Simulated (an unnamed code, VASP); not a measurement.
# K2IClO6: VASP beside the unnamed code, part 2 of 2

One calculation is typed for both programs; each brings its own data sets and cutoff. How far apart do they land? The cell is invented: As first built, before any earlier steps moved the atoms: Cl for half of the I in the KIO3 structure of space group R3c. It may not be a known or stable phase. The structure shown is the end of the unnamed-code relaxation below.

VASP 6.6.1 and the unnamed code.

So far: Set-up; the unnamed code: relaxation, PBE; VASP: single point, PBE.

## 3. VASP: single point, PBE (continued)

Level of this step: PBE; plane waves and PAW (K_sv, Cl, I, O); invented cell (VASP).

Numbers of over 12 decimals in the logs are rounded to 6 here.

OUTCAR, selected parts (step 3):

```text
ion  position               nearest neighbor table
   1  0.220  0.220  0.220-   9 2.78  10 2.78   8 2.78
   2  0.727  0.727  0.727-   9 2.79   8 2.79  10 2.79
   3  0.980  0.980  0.980-   7 1.52   6 1.52   5 1.52
   4  0.495  0.495  0.495-  10 1.82   8 1.82   9 1.82
   5  0.203  0.761  0.883-   3 1.52
   6  0.883  0.203  0.761-   3 1.52
   7  0.761  0.883  0.203-   3 1.52
   8  0.745  0.389  0.222-   4 1.82   1 2.78   2 2.79
   9  0.222  0.745  0.389-   4 1.82   1 2.78   2 2.79
  10  0.389  0.222  0.745-   4 1.82   1 2.78   2 2.79

  LATTYP: Found a trigonal (rhomboedric) cell.
 ALAT       =     7.0713144002
 COS(alpha) =     0.6190979121

 Subroutine GETGRP returns: Found  3 space group operations
 (whereof  3 operations were pure point group operations)

The static configuration has the point symmetry C_3 .

 Found     14 irreducible k-points:

   k-points           NKPTS =     14   k-points in BZ     NKDIM =     14   number of bands    NBANDS=     44

   dimension x,y,z NGX =    54 NGY =   54 NGZ =   54
   dimension x,y,z NGXF=   108 NGYF=  108 NGZF=  108

   ENCUT  =  520.0 eV  38.22 Ry    6.18 a.u.  13.15 13.15 13.15*2*pi/ulx,y,z

   NELECT =      68.0000    total number of electrons

 k-points in reciprocal lattice and weights: Automatic mesh
   0.00000000  0.00000000  0.00000000       0.016
   0.25000000  0.00000000  0.00000000       0.094
   0.50000000  0.00000000  0.00000000       0.047
   0.25000000  0.25000000  0.00000000       0.094
   0.50000000  0.25000000  0.00000000       0.094
   0.50000000  0.00000000 -0.25000000       0.094
  -0.25000000  0.25000000  0.00000000       0.094
   0.50000000  0.50000000  0.00000000       0.047
   0.25000000  0.25000000  0.25000000       0.031
[...]
-0.25000000  0.50000000  0.25000000       0.094
   0.50000000  0.50000000  0.50000000       0.016

 average (electrostatic) potential at core
       1 -35.3242       2 -35.2312       3-100.2690       4 -97.9132       5 -74.8826
       6 -74.8826       7 -74.8826       8 -73.9165       9 -73.9165      10 -73.9165

 E-fermi :  -0.2582

 k-point     1 :       0.0000    0.0000    0.0000
  band No.  band energies     occupation
    ...
     30      -1.1023      2.00000
     31      -1.1023      2.00000
     32      -1.0169      2.00000
     33      -0.8048      2.00000
     34      -0.4485      2.00000
     35       3.8221      0.00000
     36       3.8221      0.00000
     37       4.3800      0.00000
     38       5.1183      0.00000
     39       6.0483      0.00000
    ...

 k-point     2 :       0.2500    0.0000    0.0000
  band No.  band energies     occupation
    ...
     30      -1.1450      2.00000
     31      -1.0150      2.00000
     32      -0.9260      2.00000
     33      -0.8083      2.00000
     34      -0.5317      2.00000
     35       3.9809      0.00000
     36       4.0170      0.00000
     37       4.6593      0.00000
     38       5.4364      0.00000
     39       5.8237      0.00000
    ...

 k-point     3 :       0.5000    0.0000    0.0000
  band No.  band energies     occupation
    ...
     30      -1.1838      2.00000
     31      -0.9755      2.00000
     32      -0.8785      2.00000
     33      -0.7318      2.00000
     34      -0.6879      2.00000
     35       4.2431      0.00000
     36       4.2746      0.00000
     37       4.9141      0.00000
     38       5.4439      0.00000
     39       5.5463      0.00000
    ...

  Total       -0.4326685     -0.4326685     -0.1709342      0.0000000      0.0000000      0.0000000
  in kB       -3.4403530     -3.4403530     -1.3591793      0.0000004      0.0000000      0.0000000
  external PRESSURE =      -2.7466284 kB  Pullay stress =       0.0000000 kB

  energy-cutoff  :      520.00
  volume of cell :      201.49
      direct lattice vectors                 reciprocal lattice vectors
     3.085970895  1.781686127  6.107852775     0.162023563  0.093544348  0.054574553
    -3.085970895  1.781686127  6.107852775    -0.162023563  0.093544348  0.054574553
     0.000000000 -3.563372254  6.107852775     0.000000000 -0.187088696  0.054574553

 POSITION                                       TOTAL-FORCE (eV/Angst)
 -----------------------------------------------------------------------------------
      0.00000     -0.00000      4.03871        -0.000000     -0.000000      0.019327
      0.00000     -0.00000     13.32046        -0.000000      0.000000     -0.003028
      0.00000     -0.00000     17.95229        -0.000000      0.000000     -0.081614
      0.00000     -0.00000      9.06404        -0.000000      0.000000     -0.006270
     -1.72085     -1.43024     11.28145        -0.099613     -0.023604      0.023880
      2.09904     -0.77518     11.28145         0.070248     -0.074466      0.023880
     -0.37820      2.20542     11.28145         0.029365      0.098069      0.023880
      1.09894      1.22925      8.28191        -0.020661     -0.025734     -0.000018
     -1.61403      0.33709      8.28191         0.032617     -0.005026     -0.000018
      0.51509     -1.56634      8.28191        -0.011956      0.030760     -0.000018
 -----------------------------------------------------------------------------------
    total drift:                               -0.000000      0.000000      0.001128

  FREE ENERGIE OF THE ION-ELECTRON SYSTEM (eV)
  ---------------------------------------------------
  free  energy   TOTEN  =       -43.2990616597 eV

  energy  without entropy=      -43.2990616597  energy(sigma->0) =      -43.29906166

 total charge
# of ion       s       p       d       tot
------------------------------------------
    1        1.954   5.583   0.021   7.559
    2        1.953   5.582   0.018   7.552
    3        1.618   3.112   0.000   4.730
    4        1.528   2.286   0.456   4.270
    5        1.597   3.450   0.000   5.047
    6        1.597   3.450   0.000   5.047
    7        1.597   3.450   0.000   5.047
    8        1.594   3.391   0.000   4.986
    9        1.594   3.391   0.000   4.986
   10        1.594   3.391   0.000   4.986
--------------------------------------------------
tot         16.628  37.088   0.495  54.211

[... 3 further parts left out ...]
```

The gap is read on the k-mesh alone, so it is an upper bound where the band edges lie off the mesh.

## 4. Comparison

Known differences besides the PAW data sets themselves: the data sets hold 78 valence electrons in the unnamed code (default PAW (the set named soft_2) files) and 68 in VASP; the cutoff is 420 eV in the unnamed code and 520 eV in VASP; VASP leaves aspherical gradient terms in its spheres out (LASPH is not set), the unnamed code keeps them; the unnamed code's pressure holds a Pulay correction, VASP's none. Total energies have different zeros and are not compared.

Both answers:

| quantity | unnamed code | VASP | difference |
| --- | --- | --- | --- |
| pressure (GPa) | 0.00 | -0.27 | +0.27 |
| gap on the k mesh (eV) | 4.290 | 4.271 | +0.019 |

Forces (eV/Å; atoms numbered as in POSCAR):

| atom | unnamed code x, y, z | VASP x, y, z |
| --- | --- | --- |
| K1 | 0.000, 0.000, 0.005 | 0.000, 0.000, 0.019 |
| K2 | 0.000, 0.000, 0.001 | 0.000, 0.000, -0.003 |
| Cl3 | 0.000, 0.000, 0.002 | 0.000, 0.000, -0.082 |
| I4 | 0.000, 0.000, -0.005 | 0.000, 0.000, -0.006 |
| O5 | -0.005, -0.002, -0.004 | -0.100, -0.024, 0.024 |
| O6 | 0.004, -0.004, -0.004 | 0.070, -0.074, 0.024 |
| O7 | 0.001, 0.006, -0.004 | 0.029, 0.098, 0.024 |
| O8 | -0.001, 0.001, 0.003 | -0.021, -0.026, 0.000 |
| O9 | 0.000, -0.002, 0.003 | 0.033, -0.005, 0.000 |
| O10 | 0.001, 0.001, 0.003 | -0.012, 0.031, 0.000 |

The forces differ by 37 meV/Å r.m.s., which is 97.2 % of the r.m.s. force of 0.04 eV/Å (both taken over all components).

## 5. What moves the difference

The difference is large enough to ask for its cause, so further runs change the set-up of one program at a time, as the table lists.

| run | r.m.s. force difference (meV/Å) |
| --- | --- |
| as above | 37 |
| VASP with the data sets K_sv_GW, Cl_GW, I_GW and O_GW and a cutoff of 670 eV | 116 |
| VASP with the data sets K_sv, Cl_h, I and O_h and a cutoff of 1230 eV | 53 |

## 6. Results

```json
{"r.m.s. force difference (single point, PBE)": "37 meV/Å"}
```

In words: The r.m.s. force difference is 37 meV/Å (single point, PBE), beyond the 12 meV/Å picked in this series as the mark of a large difference. For single point, PBE: no further run halves the r.m.s. force difference (one raises it to 116 meV/Å). How closely two codes agree says nothing of how well the functional describes the real material.

[Lines on the potential files, build, host, timing and source positions are cut from VASP's logs without a mark.]

[Logs are printed without paths, hosts, clocks, repeated set-up lines and the standing remarks that a program may print on its own settings, such as how far it seeks lower states.]

[Hosts, paths, dates, database ids (printed as entryN), source tags and the programs' standing remarks are cut or masked in the printed files.]
